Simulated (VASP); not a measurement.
# A VASP study of Ba2NiTeO6 (PBEsol + U): structure first, properties next, part 3 of 5

Aim: relax Ba2NiTeO6, then compute properties on the relaxed cell. The start is a cell from a database of measured crystal structures.

VASP 6.6.1; PBEsol, DFT+U (Ni d 4 eV), spin-polarised from an antiferromagnetic start; plane waves and PAW (Ba_sv, Ni, Te, O).

Still holding for the runs below: The magnetic state follows from one typed start and may not be the lowest.

So far, gap on the k-mesh (eV): step 2 (full relaxation (PBEsol + U)) 2.58. The relaxed cell has a = 5.789, c = 28.511 Å (conventional setting).

## 3. Single point with fields (PBEsol + U)

The relaxed cell gets a fresh self-consistent run, on a basis set for its own volume, to fix the density and to check the remaining stress.

File INCAR:

```
SYSTEM = Ba2NiTeO6
PREC = Accurate
ENCUT = 520
EDIFF = 1E-06
NELM = 100
ISMEAR = 0
SIGMA = 0.05
LREAL = .FALSE.
ALGO = Normal
GGA = PS
NBANDS = 102
ISPIN = 2
MAGMOM = 0 0 0 0 1 -1 0 0 0 0 0 0 0 0 0 0 0 0 0 0
LDAU = .TRUE.
LDAUTYPE = 2
LDAUL = -1 2 -1 -1
LDAUU = 0 4 0 0
LDAUJ = 0 0 0 0
LDAUPRINT = 1
LASPH = .TRUE.
LMAXMIX = 4
LORBIT = 11
LWAVE = .FALSE.
LCHARG = .TRUE.
ISIF = 2
LELF = .TRUE.
LVHAR = .TRUE.
```

File POSCAR:

```
Ba2NiTeO6
1.0
   -2.8944305728      5.0133008111      0.0000000000
    2.8944305728      5.0133008111      0.0000000000
   -2.8944305728     -1.6711002703     -9.5038169931
Ba Ni Te O
4 2 2 12
Direct
    0.2848420372      0.4303159256      0.1454738884
    0.7151579628      0.5696840744      0.8545261116
    0.1256105459      0.7487789083      0.6231683624
    0.8743894541      0.2512210917      0.3768316376
    0.4067849640      0.1864300719      0.7796451079
    0.5932150360      0.8135699281      0.2203548921
    0.5000000000      0.0000000000      0.5000000000
    0.0000000000      0.0000000000      0.0000000000
    0.1514503307      0.2365863411      0.6246230129
    0.6119633282      0.2365863411      0.6246230129
    0.6119633282      0.7760733436      0.6246230129
    0.8485496693      0.7634136589      0.3753769871
    0.3880366718      0.2239266564      0.3753769871
    0.3880366718      0.7634136589      0.3753769871
    0.2751979525      0.9218708170      0.1189395865
    0.8029312305      0.9218708170      0.1189395865
    0.8029312305      0.3941375390      0.1189395865
    0.7248020475      0.0781291830      0.8810604135
    0.1970687695      0.6058624610      0.8810604135
    0.1970687695      0.0781291830      0.8810604135
```

File KPOINTS:

```
Automatic mesh
0
Gamma
6 6 6
0 0 0
```

The projector-augmented-wave data sets are Ba_sv, Ni, Te and O (PBE family, release 64).

Command:

```bash
> mpirun -np 8 vasp_std
```

Output:

```text
[banner, memory and clock lines left out]
running    8 mpi-ranks, on    1 nodes
 distrk:  each k-point on    8 cores,    1 groups
 distr:  one band on    1 cores,    8 groups

 POSCAR found type information on POSCAR BaNiTeO
 POSCAR found :  4 types and      20 ions
 [... a notice as in an earlier step ...]

 [... a notice as in an earlier step ...]

 [... a notice as in an earlier step ...]

 LDA part: xc-table for (Slater+PW92), standard interpolation
|                                                                             |
|           W    W    AA    RRRRR   N    N  II  N    N   GGGG   !!!           |
|           W    W   A  A   R    R  NN   N  II  NN   N  G    G  !!!           |
|           W    W  A    A  R    R  N N  N  II  N N  N  G       !!!           |
|           W WW W  AAAAAA  RRRRR   N  N N  II  N  N N  G  GGG   !            |
|           WW  WW  A    A  R   R   N   NN  II  N   NN  G    G                |
|           W    W  A    A  R    R  N    N  II  N    N   GGGG   !!!           |
|                                                                             |
|     The number of bands has been changed from the values supplied in        |
|     The orbitals not found in the WAVECAR file will be initialized with     |
|     random numbers, which is usually adequate. For correlated               |
|     calculations, however, you should redo the groundstate calculation.     |
|     I found NBANDS = 102. Now, NBANDS = 104.                                |
|                                                                             |

 POSCAR, INCAR and KPOINTS ok, starting setup
 FFT: planning ... GRIDC
 FFT: planning ... GRID_SOFT
 FFT: planning ... GRID
 WAVECAR not read
 entering main loop
       N       E                     dE             d eps       ncg     rms          rms(c)
DAV:   1     0.142167097079E+04    0.14217E+04   -0.65288E+04 13312   0.139E+03
DAV:   2     0.447546580580E+02   -0.13769E+04   -0.12446E+04 14712   0.367E+02
DAV:   3    -0.132185373754E+03   -0.17694E+03   -0.16954E+03 15048   0.143E+02
DAV:   4    -0.141604570419E+03   -0.94192E+01   -0.92569E+01 17296   0.316E+01
DAV:   5    -0.142034799160E+03   -0.43023E+00   -0.42867E+00 20104   0.675E+00    0.517E+01
DAV:   6    -0.128166054505E+03    0.13869E+02   -0.11453E+02 19960   0.668E+01    0.430E+01
DAV:   7    -0.124775579413E+03    0.33905E+01   -0.30674E+01 18632   0.653E+01    0.174E+01
DAV:   8    -0.125837096084E+03   -0.10615E+01   -0.66532E+00 18544   0.105E+01    0.928E+00
DAV:   9    -0.125655204023E+03    0.18189E+00   -0.78497E-01 19096   0.153E+01    0.549E+00
DAV:  10    -0.125725934108E+03   -0.70730E-01   -0.41983E-01 19208   0.470E+00    0.285E+00
DAV:  11    -0.125715595623E+03    0.10338E-01   -0.20337E-01 17728   0.579E+00    0.585E-01
DAV:  12    -0.125718002337E+03   -0.24067E-02   -0.17207E-02 18592   0.646E-01    0.314E-01
DAV:  13    -0.125718121031E+03   -0.11869E-03   -0.24314E-03 19296   0.350E-01    0.155E-01
DAV:  14    -0.125718218939E+03   -0.97908E-04   -0.51757E-04 19480   0.366E-01    0.517E-02
DAV:  15    -0.125718244125E+03   -0.25186E-04   -0.30693E-04 15840   0.813E-02    0.277E-02
DAV:  16    -0.125718245197E+03   -0.10723E-05   -0.28883E-05 17688   0.196E-02    0.179E-02
DAV:  17    -0.125718245485E+03   -0.28751E-06   -0.13752E-06 11824   0.705E-03
   1 F= -.12571825E+03 E0= -.12571825E+03  d E =-.244364E-17  mag=    -0.0000
```

Elapsed: 3.8 min, on 8 MPI ranks of AMD EPYC 9R45, shared host; peak memory 3.2 GiB; 30 min of CPU time.

Parts of OUTCAR (step 3):

```text
  LATTYP: Found a trigonal (rhomboedric) cell.
 ALAT       =    10.0743655826
 COS(alpha) =     0.8349099664

The static configuration has the point symmetry D_3d.

 Found     32 irreducible k-points:

   k-points           NKPTS =     32   k-points in BZ     NKDIM =     32   number of bands    NBANDS=    104

   ENCUT  =  520.0 eV  38.22 Ry    6.18 a.u.  10.76 10.76 18.73*2*pi/ulx,y,z

   NELECT =     144.0000    total number of electrons

atom =   5  type =  2  l = 2

 onsite density matrix

spin component  1

  0.9891 -0.0000 -0.0000 -0.0189 -0.0000
 -0.0000  1.0063 -0.0000 -0.0000 -0.0189
 -0.0000 -0.0000  0.9755 -0.0000  0.0000
 -0.0189 -0.0000 -0.0000  1.0063  0.0000
 -0.0000 -0.0189  0.0000  0.0000  0.9891

spin component  2

  0.7109 -0.0000 -0.0000  0.3698  0.0000
 -0.0000  0.4540 -0.0000 -0.0000  0.3698
 -0.0000 -0.0000  0.9710 -0.0000  0.0000
  0.3698 -0.0000 -0.0000  0.4540  0.0000
  0.0000  0.3698  0.0000  0.0000  0.7109

 occupancies and eigenvectors

  o =  0.1910  v =  0.0000  0.0000  0.0000  0.0000  0.0000  0.0000 -0.8149 -0.0000 -0.0000  0.5796      0.0000  0.0000  0.0000  0.0000  0.0000  0.0000  0.0000  0.0000  0.0000  0.0000
  o =  0.1910  v =  0.0000  0.0000  0.0000  0.0000  0.0000  0.5796  0.0000  0.0000 -0.8149 -0.0000      0.0000  0.0000  0.0000  0.0000  0.0000  0.0000  0.0000  0.0000  0.0000  0.0000
  o =  0.9710  v =  0.0000  0.0000  0.0000  0.0000  0.0000  0.0000  0.0000 -1.0000 -0.0000  0.0000      0.0000  0.0000  0.0000  0.0000  0.0000  0.0000  0.0000  0.0000  0.0000  0.0000
  o =  0.9739  v =  0.0000  0.0000  0.0000  0.0000  0.0000 -0.8149  0.0000  0.0000 -0.5796 -0.0000      0.0000  0.0000  0.0000  0.0000  0.0000  0.0000  0.0000  0.0000  0.0000  0.0000
  o =  0.9739  v =  0.0000  0.0000  0.0000  0.0000  0.0000  0.0000  0.5796  0.0000 -0.0000  0.8149      0.0000  0.0000  0.0000  0.0000  0.0000  0.0000  0.0000  0.0000  0.0000  0.0000
  o =  0.9755  v =  0.0000  0.0000 -1.0000  0.0000  0.0000  0.0000  0.0000  0.0000  0.0000  0.0000      0.0000  0.0000  0.0000  0.0000  0.0000  0.0000  0.0000  0.0000  0.0000  0.0000
  o =  0.9770  v = -0.8410  0.0000 -0.0000 -0.5411 -0.0000  0.0000  0.0000  0.0000  0.0000  0.0000      0.0000  0.0000  0.0000  0.0000  0.0000  0.0000  0.0000  0.0000  0.0000  0.0000
  o =  0.9770  v =  0.0000 -0.5411 -0.0000  0.0000 -0.8410  0.0000  0.0000  0.0000  0.0000  0.0000      0.0000  0.0000  0.0000  0.0000  0.0000  0.0000  0.0000  0.0000  0.0000  0.0000
  o =  1.0185  v =  0.0000 -0.8410  0.0000 -0.0000  0.5411  0.0000  0.0000  0.0000  0.0000  0.0000      0.0000  0.0000  0.0000  0.0000  0.0000  0.0000  0.0000  0.0000  0.0000  0.0000
  o =  1.0185  v =  0.5411  0.0000 -0.0000 -0.8410 -0.0000  0.0000  0.0000  0.0000  0.0000  0.0000      0.0000  0.0000  0.0000  0.0000  0.0000  0.0000  0.0000  0.0000  0.0000  0.0000

atom =   6  type =  2  l = 2

 onsite density matrix

spin component  1

spin component  2

  0.9891 -0.0000 -0.0000 -0.0189 -0.0000
 -0.0000  1.0063 -0.0000 -0.0000 -0.0189
 -0.0000 -0.0000  0.9755  0.0000  0.0000
 -0.0189 -0.0000  0.0000  1.0063  0.0000
 -0.0000 -0.0189  0.0000  0.0000  0.9891

 occupancies and eigenvectors

  o =  0.1910  v =  0.0000 -0.8149 -0.0000 -0.0000  0.5796  0.0000  0.0000  0.0000  0.0000  0.0000      0.0000  0.0000  0.0000  0.0000  0.0000  0.0000  0.0000  0.0000  0.0000  0.0000
  o =  0.1910  v =  0.5796  0.0000  0.0000 -0.8149 -0.0000  0.0000  0.0000  0.0000  0.0000  0.0000      0.0000  0.0000  0.0000  0.0000  0.0000  0.0000  0.0000  0.0000  0.0000  0.0000
  o =  0.9710  v =  0.0000  0.0000 -1.0000 -0.0000  0.0000  0.0000  0.0000  0.0000  0.0000  0.0000      0.0000  0.0000  0.0000  0.0000  0.0000  0.0000  0.0000  0.0000  0.0000  0.0000
  o =  0.9739  v = -0.8149  0.0000  0.0000 -0.5796 -0.0000  0.0000  0.0000  0.0000  0.0000  0.0000      0.0000  0.0000  0.0000  0.0000  0.0000  0.0000  0.0000  0.0000  0.0000  0.0000
  o =  0.9739  v =  0.0000  0.5796  0.0000 -0.0000  0.8149  0.0000  0.0000  0.0000  0.0000  0.0000      0.0000  0.0000  0.0000  0.0000  0.0000  0.0000  0.0000  0.0000  0.0000  0.0000
  o =  0.9755  v =  0.0000  0.0000  0.0000  0.0000  0.0000  0.0000  0.0000 -1.0000  0.0000  0.0000      0.0000  0.0000  0.0000  0.0000  0.0000  0.0000  0.0000  0.0000  0.0000  0.0000
  o =  0.9770  v =  0.0000  0.0000  0.0000  0.0000  0.0000 -0.8410  0.0000 -0.0000 -0.5411 -0.0000      0.0000  0.0000  0.0000  0.0000  0.0000  0.0000  0.0000  0.0000  0.0000  0.0000
  o =  0.9770  v =  0.0000  0.0000  0.0000  0.0000  0.0000  0.0000 -0.5411 -0.0000  0.0000 -0.8410      0.0000  0.0000  0.0000  0.0000  0.0000  0.0000  0.0000  0.0000  0.0000  0.0000
  o =  1.0185  v =  0.0000  0.0000  0.0000  0.0000  0.0000  0.0000 -0.8410  0.0000 -0.0000  0.5411      0.0000  0.0000  0.0000  0.0000  0.0000  0.0000  0.0000  0.0000  0.0000  0.0000
  o =  1.0185  v =  0.0000  0.0000  0.0000  0.0000  0.0000  0.5411  0.0000 -0.0000 -0.8410 -0.0000      0.0000  0.0000  0.0000  0.0000  0.0000  0.0000  0.0000  0.0000  0.0000  0.0000

 E-fermi :   3.9678

 spin component 1
 k-point     1 :       0.0000    0.0000    0.0000
  band No.  band energies     occupation
    ...
     68       3.4397      1.00000
     69       3.4397      1.00000
     70       3.6186      1.00000
     71       3.6317      1.00000
     72       3.6317      1.00000
     73       6.2992      0.00000
     74       7.0355      0.00000
     75       7.0355      0.00000
     76       7.3735      0.00000
     77       8.9729      0.00000
    ...

 k-point     2 :       0.1667    0.0000    0.0000
  band No.  band energies     occupation
    ...
     68       3.4037      1.00000
     69       3.4513      1.00000
     70       3.4670      1.00000
     71       3.5555      1.00000
     72       3.6422      1.00000
     73       6.4144      0.00000
     74       7.0448      0.00000
     75       7.1001      0.00000
     76       7.5802      0.00000
     77       9.1292      0.00000
    ...

 k-point     3 :       0.3333    0.0000    0.0000
  band No.  band energies     occupation
    ...
     68       3.2442      1.00000
     69       3.4573      1.00000
     70       3.4892      1.00000
     71       3.5682      1.00000
     72       3.6470      1.00000
     73       6.3407      0.00000
     74       7.0563      0.00000
     75       7.4826      0.00000
     76       7.9803      0.00000
     77       9.6393      0.00000
    ...

 k-point     4 :       0.5000    0.0000    0.0000
  band No.  band energies     occupation
    ...
     68       3.2029      1.00000
     69       3.4540      1.00000
     70       3.5120      1.00000
     71       3.5868      1.00000
     72       3.6538      1.00000
     73       6.2844      0.00000
     74       7.0596      0.00000
     75       7.6259      0.00000
     76       8.2476      0.00000
     77      10.0278      0.00000
    ...

  Total        0.0052260      0.0052260      0.1251636      0.0000000     -0.0000000      0.0000000
  in kB        0.0303575      0.0303575      0.7270658      0.0000000     -0.0000000      0.0000000
  external PRESSURE =       0.2625936 kB  Pullay stress =       0.0000000 kB

  energy-cutoff  :      520.00
  volume of cell :      275.81
      direct lattice vectors                 reciprocal lattice vectors
    -2.894430573  5.013300811  0.000000000    -0.172745550  0.099734690  0.035073627
     2.894430573  5.013300811  0.000000000     0.172745550  0.099734690 -0.070147254
    -2.894430573 -1.671100270 -9.503816993     0.000000000  0.000000000 -0.105220881

 POSITION                                       TOTAL-FORCE (eV/Angst)
 -----------------------------------------------------------------------------------
     -0.00000      3.34220     -1.38256        -0.000000     -0.000000      0.004843
     -2.89443      5.01330     -8.12126         0.000000      0.000000     -0.004843
     -0.00000      3.34220     -5.92248        -0.000000     -0.000000      0.007983
     -2.89443      5.01330     -3.58134         0.000000      0.000000     -0.007983
     -2.89443      1.67110     -7.40960         0.000000     -0.000000      0.003002
      0.00000      6.68440     -2.09421         0.000000      0.000000     -0.003002
     -2.89443      1.67110     -4.75191         0.000000      0.000000      0.000000
      0.00000      0.00000      0.00000         0.000000      0.000000      0.000000
     -1.56151      0.90154     -5.93630        -0.005728      0.003307      0.002886
     -2.89443      3.21023     -5.93630         0.000000     -0.006614      0.002886
     -1.33292      5.91484     -5.93630         0.005728      0.003307      0.002886
     -1.33292      7.45396     -3.56751         0.005728     -0.003307     -0.002886
     -1.56151      2.44066     -3.56751        -0.005728     -0.003307     -0.002886
      0.00000      5.14527     -3.56751        -0.000000      0.006614     -0.002886
      1.52749      5.80251     -1.13038        -0.007360      0.004249      0.004243
     -0.00000      8.44819     -1.13038         0.000000     -0.008499      0.004243
     -1.52749      5.80251     -1.13038         0.007360      0.004249      0.004243
     -4.42192      2.55300     -8.37344         0.007360     -0.004249     -0.004243
     -1.36694      2.55300     -8.37344        -0.007360     -0.004249     -0.004243
     -2.89443     -0.09269     -8.37344        -0.000000      0.008499     -0.004243
 -----------------------------------------------------------------------------------
    total drift:                                0.000000     -0.000000     -0.000000

  FREE ENERGIE OF THE ION-ELECTRON SYSTEM (eV)
  ---------------------------------------------------
  free  energy   TOTEN  =      -125.7182454849 eV

  energy  without entropy=     -125.7182454849  energy(sigma->0) =     -125.71824548

 total charge
# of ion       s       p       d       tot
------------------------------------------
    1        1.994   5.620   0.257   7.871
    2        1.994   5.620   0.257   7.871
    3        1.997   5.622   0.272   7.891
    4        1.997   5.622   0.272   7.891
    5        0.347   0.447   8.240   9.033
    6        0.347   0.447   8.240   9.033
    7        1.213   1.629   0.545   3.387
    8        1.201   1.563   0.520   3.284
    9        1.570   3.431   0.000   5.001
   10        1.570   3.431   0.000   5.001
   11        1.570   3.431   0.000   5.001
   12        1.570   3.431   0.000   5.001
   13        1.570   3.431   0.000   5.001
   14        1.570   3.431   0.000   5.001
   15        1.558   3.460   0.000   5.018
   16        1.558   3.460   0.000   5.018
   17        1.558   3.460   0.000   5.018
   18        1.558   3.460   0.000   5.018
   19        1.558   3.460   0.000   5.018
   20        1.558   3.460   0.000   5.018
--------------------------------------------------
tot         29.857  67.919  18.602 116.378

[... 3 parts as in an earlier step ...]

[... 6 further parts left out ...]
```

With spin, VASP writes an ELF for each channel.

This step gave:

```yaml
scf_cycles: 17
bands: 104
free_energy_toten: -125.7182 eV
fermi_energy: 3.968 eV
pressure: 0.02626 GPa
gap_on_the_k_mesh: 2.581 eV
```

Valence electrons inside each PAW sphere by angular momentum. Sphere charges, by row:

| atom | s (e) | p (e) | d (e) | tot (e) |
| --- | --- | --- | --- | --- |
| Ba1 | 1.994 | 5.62 | 0.257 | 7.871 |
| Ba2 | 1.994 | 5.62 | 0.257 | 7.871 |
| Ba3 | 1.997 | 5.622 | 0.272 | 7.891 |
| Ba4 | 1.997 | 5.622 | 0.272 | 7.891 |
| Ni5 | 0.347 | 0.447 | 8.24 | 9.033 |
| Ni6 | 0.347 | 0.447 | 8.24 | 9.033 |
| Te7 | 1.213 | 1.629 | 0.545 | 3.387 |
| Te8 | 1.201 | 1.563 | 0.52 | 3.284 |
| O9 | 1.57 | 3.431 | 0 | 5.001 |
| O10 | 1.57 | 3.431 | 0 | 5.001 |
| O11 | 1.57 | 3.431 | 0 | 5.001 |
| O12 | 1.57 | 3.431 | 0 | 5.001 |
| O13 | 1.57 | 3.431 | 0 | 5.001 |
| O14 | 1.57 | 3.431 | 0 | 5.001 |
| O15 | 1.558 | 3.46 | 0 | 5.018 |
| O16 | 1.558 | 3.46 | 0 | 5.018 |
| O17 | 1.558 | 3.46 | 0 | 5.018 |
| O18 | 1.558 | 3.46 | 0 | 5.018 |
| O19 | 1.558 | 3.46 | 0 | 5.018 |
| O20 | 1.558 | 3.46 | 0 | 5.018 |

Spin density in the ac plane at fractional y = 0.224, with atoms of Ba and Ni and O within 0.2 Å of it.

Values in e/Å³, 24 rows by 16 columns, each cell a mean:
```
 0.0  0.0  0.0  0.0  0.0  0.0  0.0  0.0  0.0  0.0  0.0  0.0  0.0  0.0  0.0  0.0
 0.0  0.0  0.0  0.0  0.0  0.0  0.0  0.0  0.0  0.0  0.0  0.0  0.0  0.0  0.0  0.0
 0.0  0.0  0.0  0.0  0.0  0.0  0.0  0.0  0.0  0.0  0.0  0.0  0.0  0.0  0.0  0.0
 0.0  0.0  0.0  0.0  0.1  0.3  0.4  0.3  0.1  0.0  0.0  0.0  0.0  0.0  0.0  0.0
 0.0  0.0  0.0  0.0  0.1  1.1  2.0  1.1  0.2  0.0  0.0  0.0  0.0  0.0  0.0  0.0
 0.0  0.0  0.0  0.0  0.2  1.3  1.8  1.3  0.3  0.0  0.0  0.0  0.0  0.0  0.0  0.0
 0.0  0.0  0.0  0.0  0.1  0.3  0.3  0.3  0.1  0.0  0.0  0.0  0.0  0.0  0.0  0.0
 0.0  0.0  0.0  0.0  0.0  0.0  0.0  0.0  0.0  0.0  0.0  0.0  0.0  0.0  0.0  0.0
 0.0  0.0  0.1  0.1  0.0  0.0  0.0  0.0  0.0  0.1  0.1  0.0  0.0  0.0  0.0  0.0
 0.0  0.0  0.1  0.0  0.0  0.0  0.0  0.0  0.0  0.0  0.1  0.0  0.0  0.0  0.0  0.0
 0.0  0.0  0.0  0.0  0.0  0.0  0.0  0.0  0.0  0.0  0.0  0.0  0.0  0.0  0.0  0.0
 0.0  0.0  0.0  0.0  0.0  0.0  0.0  0.0  0.0  0.0  0.0  0.0  0.0  0.0  0.0  0.0
 0.0  0.0  0.0  0.0  0.0  0.0  0.0  0.0  0.0  0.0  0.0  0.0  0.0  0.0  0.0  0.0
 0.0  0.0  0.0  0.0  0.0  0.0  0.0  0.0  0.0  0.0  0.0  0.0  0.0  0.0  0.0  0.0
 0.0  0.0  0.0  0.0  0.0  0.0 -0.1  0.0  0.0  0.0  0.0  0.0  0.0  0.0  0.0  0.0
 0.0  0.0  0.0  0.0  0.0  0.0 -0.1  0.0  0.0  0.0  0.0  0.0  0.0  0.0  0.0  0.0
 0.0  0.0  0.0  0.0  0.0  0.0  0.0  0.0  0.0  0.0  0.0  0.0  0.0  0.0  0.0  0.0
 0.0  0.0  0.0  0.0  0.0  0.0  0.0  0.0  0.0  0.0  0.0  0.0  0.0  0.0  0.0  0.0
 0.0  0.0  0.0  0.0  0.0  0.0  0.0  0.0  0.0  0.0  0.0  0.0  0.0  0.0  0.0  0.0
 0.0  0.0  0.0  0.0  0.0  0.0  0.0  0.0  0.0  0.0  0.0  0.0  0.0  0.0  0.0  0.0
 0.0  0.0  0.0  0.0  0.0  0.0  0.0  0.0  0.0  0.0  0.0  0.0  0.0  0.0  0.0  0.0
 0.0  0.0  0.0  0.0  0.0  0.0  0.0  0.0  0.0  0.0  0.0  0.0  0.0  0.0  0.0  0.0
 0.0  0.0  0.0  0.0  0.0  0.0  0.0  0.0  0.0  0.0  0.0  0.0  0.0  0.0  0.0  0.0
 0.0  0.0  0.0  0.0  0.0  0.0  0.0  0.0  0.0  0.0  0.0  0.0  0.0  0.0  0.0  0.0
```
Columns run along a (5.8 Å), rows up along c (10.1 Å). Atoms in or near the plane, at fractional coordinates: Ba at (0.87, 0.38), Ni at (0.41, 0.78), O at (0.15, 0.62), O at (0.61, 0.62), O at (0.39, 0.38).

Electrostatic potential energy in the ac plane at fractional y = 0.224, with atoms of Ba and Ni and O within 0.2 Å of it. With pseudopotentials it is smooth inside the atoms' cores, unlike the true potential.

Ten even steps from '0' (-50 eV) to '9' (5 eV), each cell a mean:
```
9999999999999888
9999999999999999
9989988899899999
9999853589999999
9999600069999999
9999600169999999
9999864689999999
9856898886589999
9300699960049999
9501688861059999
9977877788799999
9999877789999989
8999988899998777
7899963699987656
6799810189976434
6899930389976545
7899998999987666
8999999999998888
9999999999999999
9999888889999999
9999877789999999
9999877789999878
8999888889998777
8999998999998877
```
Columns run along a (5.8 Å; values clipped at the 3rd and 97th percentile), rows up along c (10.1 Å). Atoms in or near the plane, at fractional coordinates: Ba at (0.87, 0.38), Ni at (0.41, 0.78), O at (0.15, 0.62), O at (0.61, 0.62), O at (0.39, 0.38).

(Continued in part 4 of 5.)

[Lines on the potential files, build, host, timing and source positions are cut from VASP's logs without a mark.]

[Logs are printed without paths, hosts, clocks, repeated set-up lines and the standing remarks that a program may print on its own settings, such as how far it seeks lower states.]

[Hosts, paths, dates, database ids (printed as entryN), source tags and the programs' standing remarks are cut or masked in the printed files.]

[A measured line is paired with the nearest computed mode of its activity, which favours agreement.]

[In band tables of VASP the shares of atoms and orbitals are scaled to a sum of 1 inside the atoms' spheres.]
